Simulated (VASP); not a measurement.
# YP (I-4m2) in VASP: G0W0 quasiparticle levels with PBE

Aim: the G0W0 quasiparticle levels of YP with PBE.

Everything below comes from runs of VASP 6.6.1. Logs are shortened: lines on timing, memory, paths and dates and some standing lists are left out, and cuts for length are marked.

### Step 1. The cell of the first run

The structure is tetragonal, space group I-4m2 (No. 119). Conventional cell: a = 4.448 Å, b = 4.448 Å, c = 6.038 Å, α = 90.00°, β = 90.00°, γ = 90.00°. Y (site symmetry -4m2) has 4 P at 2.69 Å within 3.5 Å. Within 3.5 Å of P (site symmetry -4m2) lie 4 Y at 2.69 Å.

### Step 2. G0W0 quasiparticle levels, PBE

The input, POSCAR:

```
YP
1.0
    0.0000000000      3.1448955956      3.0190997718
    3.1448955956      0.0000000000      3.0190997718
    3.1448955956      3.1448955956      0.0000000000
Y P
1 1
Direct
    0.0000000000      0.0000000000      0.0000000000
    0.2500000000      0.2500000000      0.2500000000
```

The input, INCAR.step1:

```
  ALGO = Normal
  EDIFF = 1E-8
  ENCUT = 500
  GGA = PE
  ISMEAR = 0
  LASPH = True
  LCHARG = False
  LREAL = False
  LWAVE = True
  NELM = 80
  PREC = Accurate
  SIGMA = 0.01
```

The input, INCAR.step2:

```
  ALGO = Exact
  EDIFF = 1E-8
  ENCUT = 500
  GGA = PE
  ISMEAR = 0
  ISTART = 1
  LASPH = True
  LCHARG = False
  LOPTICS = True
  LREAL = False
  LWAVE = True
  NBANDS = 257
  NELM = 1
  PREC = Accurate
  SIGMA = 0.01
```

The input, INCAR.step3:

```
  ALGO = EVGW0
  EDIFF = 1E-8
  ENCUT = 500
  ENCUTGW = 150.0
  GGA = PE
  ISMEAR = 0
  ISTART = 1
  LASPH = True
  LCHARG = False
  LREAL = False
  LWAVE = False
  NBANDS = 257
  NBANDSGW = 16
  NELMGW = 1
  NOMEGA = 48
  PREC = Accurate
  PRECFOCK = Fast
  SIGMA = 0.01
```

The input, KPOINTS:

```
k-points
0
Gamma
  4 4 4
```

Potentials or basis: VASP PAW PBE potentials, release 64 (Y_sv_GW, P_GW).

On the command line:

```bash
$ cat potpaw_PBE.64/Y_sv_GW/POTCAR potpaw_PBE.64/P_GW/POTCAR > POTCAR
$ cp INCAR.step1 INCAR
$ mpirun -np 1 vasp_std > vasp.out
$ cp INCAR.step2 INCAR
$ mpirun -np 1 vasp_std > vasp.out
$ cp INCAR.step3 INCAR
$ mpirun -np 1 vasp_std > vasp.out
```

OUTCAR:

```text
EDIFF = 1E-8
   ENCUT = 500
   ENCUTGW = 150.0
   GGA = PE
   ISMEAR = 0
   ISTART = 1
   LASPH = True
   LREAL = False
   NELMGW = 1
   PREC = Accurate
   PRECFOCK = Fast

 ion  position               nearest neighbor table
   1  0.000  0.000  0.000-
   2  0.250  0.250  0.250-

  LATTYP: Found a body centered tetragonal cell.
 ALAT       =     4.4475540035
 C/A-ratio  =     1.3576450199

  Lattice vectors:

 A1 = (   0.0000000000,  -3.1448955956,  -3.0190997718)
 A2 = (   0.0000000000,   3.1448955956,  -3.0190997718)
 A3 = (   3.1448955956,   0.0000000000,   3.0190997718)

Analysis of symmetry for initial positions (statically):
=====================================================================
 Subroutine PRICEL returns:
 Original cell was already a primitive cell.

 Routine SETGRP: Setting up the symmetry group for a
 body centered tetragonal supercell.

 Subroutine GETGRP returns: Found  8 space group operations
 (whereof  8 operations were pure point group operations)
 out of a pool of 16 trial point group operations.

The static configuration has the point symmetry D_2d.

Analysis of symmetry for dynamics (positions and initial velocities):
=====================================================================
 Subroutine PRICEL returns:
 Original cell was already a primitive cell.

 Routine SETGRP: Setting up the symmetry group for a
 body centered tetragonal supercell.

 Subroutine GETGRP returns: Found  8 space group operations
 (whereof  8 operations were pure point group operations)
 out of a pool of 16 trial point group operations.

The dynamic configuration has the point symmetry D_2d.

 Subroutine INISYM returns: Found  8 space group operations
 (whereof  8 operations are pure point group operations),
 and found     1 'primitive' translations

----------------------------------------------------------------------------------------

                                     Primitive cell

  volume of cell :      59.7200

  direct lattice vectors                    reciprocal lattice vectors
     0.000000000  3.144895596  3.019099772    -0.158987790  0.158987790  0.165612281
     3.144895596  0.000000000  3.019099772     0.158987790 -0.158987790  0.165612281
     3.144895596  3.144895596  0.000000000     0.158987790  0.158987790 -0.165612281

  length of vectors
     4.359510493  4.359510493  4.447554004     0.279251969  0.279251969  0.279251969

  position of ions in fractional coordinates (direct lattice)
     0.000000000  0.000000000  0.000000000
     0.250000000  0.250000000  0.250000000

  ion indices of the primitive-cell ions
   primitive index   ion index
                 1           1
                 2           2

----------------------------------------------------------------------------------------

 KPOINTS: k-points

Automatic generation of k-mesh.
 Grid dimensions read from file:
 generate k-points for:    4    4    4

 Generating k-lattice:

  Cartesian coordinates                     Fractional coordinates (reciprocal lattice)
    -0.039746947  0.039746947  0.041403070     0.250000000  0.000000000  0.000000000
     0.039746947 -0.039746947  0.041403070     0.000000000  0.250000000  0.000000000
     0.039746947  0.039746947 -0.041403070    -0.000000000 -0.000000000  0.250000000

  Length of vectors
     0.069812992  0.069812992  0.069812992

  Shift w.r.t. Gamma in fractional coordinates (k-lattice)
     0.000000000  0.000000000  0.000000000

 Subroutine IBZKPT returns following result:
 ===========================================

 Found     13 irreducible k-points:

 Following reciprocal coordinates:
            Coordinates               Weight
  0.000000  0.000000  0.000000      1.000000
  0.250000  0.000000  0.000000      8.000000
  0.500000  0.000000  0.000000      4.000000
  0.250000  0.250000  0.000000      2.000000
  0.500000  0.250000  0.000000      8.000000
 -0.250000  0.250000  0.000000      4.000000
  0.500000  0.500000  0.000000      1.000000
  0.250000  0.000000  0.250000      4.000000
  0.500000  0.000000  0.250000     16.000000
 -0.250000  0.000000  0.250000      8.000000
 -0.250000  0.500000  0.250000      4.000000
  0.500000  0.000000  0.500000      2.000000
 -0.250000  0.250000  0.500000      2.000000
   k-points           NKPTS =     13   k-points in BZ     NKDIM =     64   number of bands    NBANDS=    257
   number of dos      NEDOS =    301   number of ions     NIONS =      2
   total plane-waves  NPLWV =  32768
   dimension x,y,z NGX =    32 NGY =   32 NGZ =   32
   dimension x,y,z NGXF=    64 NGYF=   64 NGZF=   64
   ions per type =               1   1
   NGX,Y,Z   is equivalent  to a cutoff of  12.20, 12.20, 11.96 a.u.
   NGXF,Y,Z  is equivalent  to a cutoff of  24.41, 24.41, 23.92 a.u.
 SYSTEM =  unknown system
   PREC   = accura    normal or accurate (medium, high low for compatibility)
   ISTART =      1    job   : 0-new  1-cont  2-samecut
   ICHARG =      0    charge: 1-file 2-atom 10-const
   ISPIN  =      1    spin polarized calculation?
   LNONCOLLINEAR =      F non collinear calculations
   LSORBIT =      F    spin-orbit coupling
   LASPH  =      T    aspherical Exc in radial PAW
   ENCUT  =  500.0 eV  36.75 Ry    6.06 a.u.   7.95  7.95  8.11*2*pi/ulx,y,z
   NELM   =     60;   NELMIN=  2; NELMDL=  0     # of ELM steps
   EDIFF  = 0.1E-07   stopping-criterion for ELM
   LREAL  =      F    real-space projection
   EDIFFG = 0.1E-06   stopping-criterion for IOM
   NSW    =      0    number of steps for IOM
   IBRION =     -1    ionic relax: 0-MD 1-quasi-New 2-CG
   NFREE  =      0    steps in history (QN), initial steepest desc. (CG)
   ISIF   =      0    stress and relaxation
   ISYM   =      3    0-nonsym 1-usesym 2-fastsym
   POTIM  = 0.5000    time-step for ionic-motion
   TEBEG  =    0.0;   TEEND  =   0.0 temperature during run
   PSTRESS=    0.0 pullay stress
   NELECT =      16.0000    total number of electrons
   NUPDOWN=      -1.0000    fix difference up-down
   EMIN   =  10.00;   EMAX   =-10.00  energy-range for DOS
   EFERMI =   0.00;   METHOD = LEGACY
   ISMEAR =     0;   SIGMA  =   0.01  broadening in eV -4-tet -1-fermi 0-gaus
   EFERMI_NEDOS =   21; number of points for ismear=-14 and -15
   IALGO  =     38    algorithm
   IMIX   =      4    mixing-type and parameters
     AMIX     =   0.40;   BMIX     =  1.00
     AMIX_MAG =   1.60;   BMIX_MAG =  1.00
  volume/ion in A,a.u.               =      29.86       201.51
  Fermi-wavevector in a.u.,A,eV,Ry     =   1.055378  1.994376 15.154488  1.113823
  Thomas-Fermi vector in A             =   2.190574
   LORBIT       =      0    0 simple, 1 ext, 2 COOP (PROOUT), +10 PAW based schemes
   GGA     = PE    functional components
   LHFCALC =     T    Hartree Fock is set to
   PRECFOCK=fast      Normal, Fast or Accurate (Low or Medium for compatibility)
   ENCUT4O =  -1.0   cutoff for four orbital integrals eV
   NKREDX  =     1    reduce k-point grid by
   NKREDY  =     1    reduce k-point grid by
   NKREDZ  =     1    reduce k-point grid by
   AEXX    =    1.0000 exact exchange contribution
   HFSCREEN=    0.0000 screening length (either q_TF or 0.3 A-1)
   HFSCREENC=   0.0000 screening length for correlation (either q_TF or 0.3 A-1)
   ENCUTFOCK=  -1.0 apply spherical cutoff to Coloumb kernel
   IVDW    =     0    specifies the selected vdW correction
   LEPSILON=     F    determine dielectric tensor
   LRPA    =     F    only Hartree local field effects (RPA)
   LRPAFORCE           =     F    calculate RPA forces
   ENCUTGW             = 150.0    cutoff for response function in eV
   ENCUTGWSOFT         = 120.0    soft cutoff for Coulomb kernel in GW response function in eV
   ENCUTLF             =  -1.0    cutoff for local field effects
   NELMGW              =     1    number of iterations in solving QP/BSE equation
   NELMHF              =     1    number of iterations in the inner HF iteration
   NKREDLFX            =     1    NKREDLFY  =   1   NKREDLFZ  =   1
 non-spin polarized calculation
 Gauss-broadening in eV      SIGMA  =   0.01
  energy-cutoff  :      500.00
  volume of cell :       59.72
 maximum number of plane-waves:      1540
  NGX = 18; NGY = 18; NGZ = 18
   NGX = 15   NGY = 15   NGZ = 17
 maximum number of plane-waves:       260
 NGX is ok and might be reduce to    18

 QP shifts <psi_nk| G(iteration)W_0 |psi_nk>: iteration 1
 for sc-GW calculations column KS-energies equals QP-energies in previous step
 and V_xc(KS)=  KS-energies - (<T + V_ion + V_H > + <T+V_H+V_ion>^1  + <V_x>^1)

 k-point   1 :       0.0000    0.0000    0.0000
  band No.  KS-energies  QP-energies   sigma(KS)   V_xc(KS)     V^pw_x(r,r')   Z            occupation Imag(sigma)

      1     -38.1992     -38.8823     -20.5572     -19.3513     -31.8968       0.5665       2.0000       1.4340
      2     -18.2129     -19.3875     -19.7291     -17.9710     -25.1954       0.6681       2.0000       0.6401
      3     -18.2012     -19.3748     -19.7289     -17.9724     -25.2111       0.6681       2.0000       0.6501
      4     -18.2012     -19.3748     -19.7289     -17.9724     -25.2111       0.6681       2.0000       0.6501
      5      -5.4172      -6.2018     -12.7776     -11.6029     -18.1821       0.6679       2.0000       1.3181
      6       2.3353       1.6793     -12.5874     -11.6776     -14.0387       0.7211       2.0000       0.2588
[... 8 lines left out ...]
     15      12.4300      12.8064     -10.2514     -10.7454      -4.7912       0.7619       0.0000      -0.7523
     16      12.4300      12.8064     -10.2514     -10.7454      -4.7912       0.7619       0.0000      -0.7523

 k-point   2 :       0.2500    0.0000    0.0000
  band No.  KS-energies  QP-energies   sigma(KS)   V_xc(KS)     V^pw_x(r,r')   Z            occupation Imag(sigma)

      1     -38.1970     -38.8793     -20.5573     -19.3561     -31.8975       0.5680       2.0000       1.4354
      2     -18.2623     -19.4355     -19.6598     -17.8899     -25.1986       0.6628       2.0000       0.7211
      3     -18.2143     -19.3908     -19.7258     -17.9623     -25.2080       0.6672       2.0000       0.6514
      4     -18.2102     -19.3871     -19.7235     -17.9606     -25.2144       0.6676       2.0000       0.6564
      5      -5.0803      -5.8712     -13.0898     -11.9172     -18.3170       0.6745       2.0000       1.2486
      6       1.7302       0.9865     -11.5852     -10.5611     -13.2297       0.7262       2.0000       0.2951
[... 8 lines left out ...]
     15      10.6911      10.8663      -8.3725      -8.5995      -3.7279       0.7720       0.0000      -0.4722
     16      12.5973      12.9446      -9.3478      -9.7996      -4.2202       0.7687       0.0000      -0.6279

 k-point   3 :       0.5000    0.0000    0.0000
  band No.  KS-energies  QP-energies   sigma(KS)   V_xc(KS)     V^pw_x(r,r')   Z            occupation Imag(sigma)

      1     -38.1943     -38.8781     -20.5575     -19.3591     -31.8977       0.5706       2.0000       1.4367
      2     -18.3168     -19.4972     -19.5960     -17.8099     -25.1990       0.6609       2.0000       0.7954
      3     -18.2199     -19.3978     -19.7211     -17.9516     -25.2145       0.6656       2.0000       0.6589
      4     -18.2199     -19.3978     -19.7211     -17.9516     -25.2145       0.6656       2.0000       0.6589
      5      -4.7365      -5.5274     -13.4196     -12.2607     -18.4780       0.6825       2.0000       1.1907
      6       1.4990       0.6547     -11.1202      -9.9605     -12.9782       0.7280       2.0000       0.3124
[... 174 lines left out ...]
      1     -38.1930     -38.8813     -20.5574     -19.3617     -31.8979       0.5756       2.0000       1.4376
      2     -18.3136     -19.4863     -19.5780     -17.8095     -25.1944       0.6631       2.0000       0.8221
      3     -18.2522     -19.4325     -19.7016     -17.9165     -25.2080       0.6611       2.0000       0.6692
      4     -18.2323     -19.4111     -19.7113     -17.9286     -25.2285       0.6612       2.0000       0.6757
      5      -4.5084      -5.3052     -13.6455     -12.4933     -18.5895       0.6915       2.0000       1.1526
      6       1.1039       0.3056     -11.2124     -10.1130     -13.0819       0.7263       2.0000       0.3523
[... 8 lines left out ...]
     15      13.1640      13.7599     -10.6178     -11.3968      -4.9448       0.7649       0.0000      -0.8388
     16      13.6180      13.9009      -9.2927      -9.6616      -3.8539       0.7672       0.0000      -0.7171

 k-point  13 :      -0.2500    0.2500    0.5000
  band No.  KS-energies  QP-energies   sigma(KS)   V_xc(KS)     V^pw_x(r,r')   Z            occupation Imag(sigma)

      1     -38.1932     -38.8806     -20.5572     -19.3622     -31.8981       0.5753       2.0000       1.4377
      2     -18.2916     -19.4652     -19.6092     -17.8447     -25.2168       0.6652       2.0000       0.8088
      3     -18.2538     -19.4331     -19.6917     -17.9037     -25.2078       0.6596       2.0000       0.6796
      4     -18.2538     -19.4331     -19.6917     -17.9037     -25.2078       0.6596       2.0000       0.6796
      5      -4.5122      -5.3070     -13.6404     -12.4889     -18.5921       0.6902       2.0000       1.1543
      6       1.8793       1.0984     -11.5649     -10.4931     -13.2330       0.7285       2.0000       0.2819
[... 8 lines left out ...]
     15      12.6539      13.0551      -9.8565     -10.3812      -4.5393       0.7646       0.0000      -0.6081
     16      12.6859      13.1157      -9.7025     -10.2619      -4.5889       0.7684       0.0000      -0.6058
```

Wall time 25 min (1 thread of Intel Xeon 8259CL, shared host); peak memory 0.96 GiB.

Results:

```yaml
Quasiparticle_gap: 2.35 eV
Least_direct_quasiparticle_gap: 2.35 eV
Band_gap_of_the_starting_levels_on_the_mesh: 1.49 eV
Least_direct_gap_of_the_starting_levels_on_the_mesh: 1.49 eV
```

Caveat: the k points lie up to 0.44 Å⁻¹ apart; bands, screening cutoff and mesh are small and nothing is extrapolated, so the quasiparticle values aren't converged; the structure was generated, so it needn't be the stable form of YP.
